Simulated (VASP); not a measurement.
```
CELL_PARAMETERS angstrom
     -1.55246     1.53659     1.51715
      1.55246    -1.53659     1.51715
      1.55246     1.53659    -1.51715
ATOMIC_POSITIONS crystal
  V  0.00000 0.00000 0.00000
```

The base run (VASP): PBE GGA, plane waves, VASP's PBE PAW potentials (set 64). Run with 400 eV cut-off, 15×15×15 Γ-centred mesh, first-order Methfessel-Paxton smearing of 0.10 eV, potentials V_sv.

The base run took about 20 core-seconds. The timings are rough (shared machines, no repeats); factors under 2 mean little.

Pressures at a finite cut-off, here 400 eV, hold a Pulay part, which wasn't tested here.

```csv
setting,cost over the base run,electronic steps,pressure (GPa)
IVDW = 12,within a factor of 2,11,-20.28
GGA = 91,within a factor of 2,11,-13.26
base run,reference,11,-12.99
IVDW = 11,within a factor of 2,11,-19.68
"AGGAC = 0.0, GGA = BO, LUSE_VDW = .TRUE., PARAM1 = 0.1833333333, PARAM2 = 0.22",within a factor of 2,11,-14.96
GGA = RP,within a factor of 2,11,-9.21
"GGA removed, LMIXTAU = .TRUE., METAGGA = R2SCAN",(withheld),(withheld),(withheld)
```

Fill in the missing entries.

- GGA removed, LMIXTAU = .TRUE., METAGGA = R2SCAN, cost over the base run: about 6 times
- GGA removed, LMIXTAU = .TRUE., METAGGA = R2SCAN, electronic steps: 17
- GGA removed, LMIXTAU = .TRUE., METAGGA = R2SCAN, pressure (GPa): -15.01

Left out are runs that failed, have no time on record or changed the cell.

The compound is V in the bcc structure. The cell was not relaxed at this level, it is distorted from the ideal structure.
